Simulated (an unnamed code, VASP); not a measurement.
## Two plane-wave programs on HfTe2

```
Hf Te
1.0
     3.86534    0.00000    0.00000
    -1.93267    3.34748    0.00000
     0.00000    0.00000   24.91822
Hf Te
2 4
Direct
  0.00000 0.00000 0.25502
  0.66667 0.33333 0.55958
  0.33333 0.66667 0.32944
  0.33333 0.66667 0.18059
  0.33333 0.66667 0.63400
  0.33333 0.66667 0.48515
```

Alike in both runs: task single point; functional PBE; dispersion D3(BJ); k mesh 9 × 9 × 1; occupations gaussian, width 0.05 eV; no spin polarisation.

|  | VASP | unnamed code |
| --- | --- | --- |
| version | VASP 6.6.1 | unnamed code |
| potentials or method | VASP PAW PBE potentials, release 64 (Hf_pv, Te) | scalar-relativistic, plane waves, PAW |
| plane-wave cutoff (eV) | 520 | 420 |
| valence electrons in the cell | 44 | 116 |

|  | VASP | unnamed code | unnamed code less VASP |
| --- | --- | --- | --- |
| gap on the k mesh at the Fermi level (eV) | 0.22 | 0.21 | -0.004 |
| least direct gap on the mesh (eV) | 0.61 | 0.61 | -0.002 |
| rms of the force components (eV/Å) | 0.031 | 0.028 | -0.0037 |

The two sets of potentials don't hold the same shells in valence.

Caveats: spin-orbit coupling is left out, which moves the levels of the heavy elements.

How long it took:

- unnamed code: 13 s of wall time on 1 thread of an AMD EPYC 9R14 (Zen 4), started by `dft run input.yaml --threads 1 --pin off --max-ram 3072MiB --backend cpu --events-out ev --progress --plain --runs-dir out`.

Each time is that of a single run on a shared host, so it is rough. A run may also have computed things that aren't shown. The unnamed code was a development build. These times show the scale of the cost.
